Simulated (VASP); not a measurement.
Consider the following.

```yaml
crystal:
  lattice:
    - [1.98900, -3.44506, 0.00000]
    - [1.98900, 3.44506, 0.00000]
    - [0.00000, 0.00000, 5.43794]
  atoms:
    - { symbol: Mn, position: [0.00000, 0.00000, 0.47242], spin: 2.8 }
    - { symbol: Mn, position: [0.00000, 0.00000, 0.00000], spin: 2.8 }
    - { symbol: Sb, position: [0.33333, 0.66667, 0.25000], spin: -0.1 }
    - { symbol: Sb, position: [0.66667, 0.33333, 0.75000], spin: -0.1 }
```

These are PBEsol GGA, VASP's PBE PAW potentials (set 64) (plane waves; VASP) values and carry that method's errors. Numerical set-up: 480 eV cut-off, 8×8×6 Γ-centred mesh, first-order Methfessel-Paxton smearing of 0.10 eV, potentials Mn_pv Sb.

Unless said otherwise, spin-orbit coupling is left out, though it shifts the bands of the heavy elements here.

### Question
What does the run give for the cell moment, energy per atom (σ→0), pressure, largest force, band gap (on the k-mesh) with the smallest direct gap where there is one?

### Answer

```
Property                                                    Result
------------------------  ----------------------------------------
band gap (on the k-mesh)  none (metal, semimetal or under 0.01 eV)
cell moment                                                5.62 μB
energy per atom (σ→0)                               -7.102 eV/atom
pressure                                                  1.19 GPa
largest force                                           1.194 eV/Å
```

### Question
Give the moment on each site (PAW-sphere projection).

### Answer

```tsv
site	moment (μB)
Mn1	2.82
Mn2	2.83
Sb3	-0.10
Sb4	-0.10
```

Only differences to runs with the same potentials and settings are physical.

The compound is MnSb in the NiAs type structure. This cell was strained or had an atom moved on purpose.
